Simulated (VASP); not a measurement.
These are r2SCAN+rVV10, VASP's PBE PAW potentials (set 64) (plane waves; VASP) values and carry that method's errors.

Input for VASP

### KPOINTS
```
kpoints
0
G
 10 10 10
0 0 0
```

### POSCAR
```
Yb
1
    0.0000000000     2.6705533489     2.6705533489
    2.6705533489     0.0000000000     2.6705533489
    2.6705533489     2.6705533489     0.0000000000
Yb
1
Direct
  0.0000000000   0.0000000000   0.0000000000
```

KPOINTS_OPT:
```
k-points along high-symmetry lines
10
Line-mode
Reciprocal
  0.000000   0.000000   0.000000 ! GAMMA
  0.500000   0.000000   0.500000 ! X

  0.500000   0.000000   0.500000 ! X
  0.625000   0.250000   0.625000 ! U

  0.375000   0.375000   0.750000 ! K
  0.000000   0.000000   0.000000 ! GAMMA

  0.000000   0.000000   0.000000 ! GAMMA
  0.500000   0.500000   0.500000 ! L

  0.500000   0.500000   0.500000 ! L
  0.500000   0.250000   0.750000 ! W

  0.500000   0.250000   0.750000 ! W
  0.500000   0.000000   0.500000 ! X
```

### INCAR
```
! general
SYSTEM  =Yb
PREC    =Accurate
ENCUT   =520
LREAL   =.FALSE.
LASPH   =.TRUE.

! electronic loop
EDIFF   =1E-7
NELM    =100
ALGO    =Normal
LMAXMIX =6
LMIXTAU =.TRUE.

! smearing
ISMEAR  =-5

! functional
METAGGA =R2SCAN
LUSE_VDW=.TRUE.
BPARAM  =11.95
CPARAM  =0.0093

! ions
ISIF    =2

! output
LWAVE   =.FALSE.
LCHARG  =.FALSE.
LORBIT  =11
NEDOS   =601
```

POTCAR, in this order: Yb_2 (PBE.64 set). Program: vasp_std.

What VASP printed:

File OSZICAR:
```
       N       E                     dE             d eps       ncg     rms          rms(c)
DAV:   1    -0.291562606550E+02   -0.29156E+02   -0.45808E+03   768   0.905E+02
DAV:   2    -0.332731513818E+02   -0.41169E+01   -0.41031E+01   936   0.506E+01
DAV:   3    -0.332974629426E+02   -0.24312E-01   -0.24566E-01  1048   0.444E+00
DAV:   4    -0.332975185372E+02   -0.55595E-04   -0.55366E-04  1048   0.177E-01
DAV:   5    -0.332975186630E+02   -0.12574E-06   -0.12432E-06  1016   0.638E-03    0.963E+00
DAV:   6    -0.330788069427E+02    0.21871E+00   -0.37989E-01   752   0.603E+00    0.540E+00
DAV:   7    -0.332411063237E+02   -0.16230E+00   -0.88443E-02   752   0.374E+00    0.304E-01
DAV:   8    -0.331151221358E+02    0.12598E+00   -0.55149E-02   784   0.280E+00    0.114E-01
DAV:   9    -0.332382568549E+02   -0.12313E+00   -0.28051E-02   768   0.150E+00    0.222E-01
DAV:  10    -0.331922388108E+02    0.46018E-01   -0.98605E-03   752   0.116E+00    0.344E-02
DAV:  11    -0.331972308185E+02   -0.49920E-02   -0.41538E-03   752   0.813E-01    0.311E-02
DAV:  12    -0.331959206458E+02    0.13102E-02   -0.36142E-04   944   0.198E-01    0.748E-02
DAV:  13    -0.331867557244E+02    0.91649E-02   -0.63553E-03   752   0.623E-01    0.851E-02
DAV:  14    -0.331867368930E+02    0.18831E-04   -0.70133E-05  1104   0.925E-02    0.135E-02
DAV:  15    -0.331867427940E+02   -0.59010E-05   -0.18735E-05   784   0.559E-02    0.742E-02
DAV:  16    -0.331867684057E+02   -0.25612E-04   -0.16465E-05   848   0.299E-02    0.578E-02
DAV:  17    -0.331867496065E+02    0.18799E-04   -0.61736E-06   752   0.152E-02    0.495E-02
DAV:  18    -0.331867416241E+02    0.79824E-05   -0.88583E-06   792   0.339E-02    0.162E-02
DAV:  19    -0.331867408429E+02    0.78116E-06   -0.10410E-06   976   0.112E-02    0.953E-03
DAV:  20    -0.331867399661E+02    0.87683E-06   -0.14762E-07   808   0.498E-03    0.329E-03
DAV:  21    -0.331867382680E+02    0.16981E-05   -0.15675E-06   752   0.862E-03    0.108E-03
DAV:  22    -0.331867385415E+02   -0.27346E-06   -0.12747E-08   448   0.132E-03    0.241E-04
DAV:  23    -0.331867383783E+02    0.16322E-06   -0.23162E-08   400   0.802E-04    0.678E-05
DAV:  24    -0.331867384958E+02   -0.11753E-06   -0.17818E-09   448   0.573E-04    0.135E-04
DAV:  25    -0.331867384613E+02    0.34484E-07   -0.50281E-10   400   0.226E-04
   1 F= -.33186738E+02 E0= -.33186738E+02  d E =0.000000E+00
       N       E                     dE             ncg
       N       E                     dE             ncg
```

File OUTCAR:
```
------------------------ aborting loop because EDIFF is reached ----------------------------------------
  FORCE on cell =-STRESS in cart. coord.  units (eV):
  Direction    XX          YY          ZZ          XY          YZ          ZX
  --------------------------------------------------------------------------------------
  Total       -0.0363441     -0.0363441     -0.0363441      0.0000000     -0.0000000      0.0000000
  in kB       -1.5286584     -1.5286584     -1.5286584      0.0000000     -0.0000000      0.0000000
  external PRESSURE =      -1.5286584 kB  Pullay stress =       0.0000000 kB
  volume of cell :       38.09
      direct lattice vectors                 reciprocal lattice vectors
     0.000000000  2.670553349  2.670553349    -0.187227115  0.187227115  0.187227115
     2.670553349  0.000000000  2.670553349     0.187227115 -0.187227115  0.187227115
     2.670553349  2.670553349  0.000000000     0.187227115  0.187227115 -0.187227115
 POSITION                                       TOTAL-FORCE (eV/Angst)
 -----------------------------------------------------------------------------------
      0.00000      0.00000      0.00000        -0.000000     -0.000000     -0.000000
 -----------------------------------------------------------------------------------
    total drift:                               -0.000000     -0.000000     -0.000000
  FREE ENERGIE OF THE ION-ELECTRON SYSTEM (eV)
  ---------------------------------------------------
  free  energy   TOTEN  =       -33.1867384613 eV

  energy  without entropy=      -33.1867384613  energy(sigma->0) =      -33.18673846

 total charge

# of ion       s       p       d       tot
------------------------------------------
    1        0.463   6.290   0.311   7.065
```
(Selected blocks of OUTCAR.)

### OUTCAR
```
 val. band max:        1.4638335427   @ k =  -0.3000   0.4000   0.2000

 cond. band min:       1.4961459057   @ k =  -0.4000   0.3000   0.0000


 Fermi energy:         1.4706744613

 k-point     1 :       0.0000    0.0000    0.0000
  band No.  band energies     occupation
      1     -22.4679      2.00000
      2     -22.4678      2.00000
      3     -22.4678      2.00000
      4      -3.6952      2.00000
      5       4.9668      0.00000
      6       4.9668      0.00000
      7       4.9668      0.00000
      8       7.1381      0.00000

 k-point     2 :       0.1000    0.0000    0.0000
  band No.  band energies     occupation
      1     -22.4985      2.00000
      2     -22.4718      2.00000
      3     -22.4718      2.00000
      4      -3.4656      2.00000
      5       4.5798      0.00000
      6       5.0712      0.00000
      7       5.0712      0.00000
      8       6.9743      0.00000

 k-point     3 :       0.2000    0.0000    0.0000
  band No.  band energies     occupation
      1     -22.5778      2.00000
      2     -22.4821      2.00000
      3     -22.4821      2.00000
      4      -2.8101      2.00000
      5       3.7581      0.00000
      6       5.2028      0.00000
      7       5.2028      0.00000
      8       6.8517      0.00000

 k-point     4 :       0.3000    0.0000    0.0000
  band No.  band energies     occupation
      1     -22.6736      2.00000
      2     -22.4947      2.00000
      3     -22.4947      2.00000
      4      -1.8343      2.00000
      5       2.8822      0.00000
      6       5.0311      0.00000
      7       5.0311      0.00000
      8       7.3400      0.00000

 k-point     5 :       0.4000    0.0000    0.0000
  band No.  band energies     occupation
      1     -22.7494      2.00000
      2     -22.5049      2.00000
      3     -22.5049      2.00000
      4      -0.7510      2.00000
      5       2.0709      0.00000
      6       4.7721      0.00000
      7       4.7721      0.00000
...
```

The 4f electrons are frozen in the core of the potential, so the filled 4f levels are missing from the bands. The small gap between the printed band edges comes from the coarse k-mesh: with the high-symmetry lines included, the bands are those of a metal. For a metal the tetrahedron method with Blöchl corrections gives inexact stress and forces.

The crystal is elemental Yb in the fcc structure. It was relaxed first, which changed the volume by -7 %.
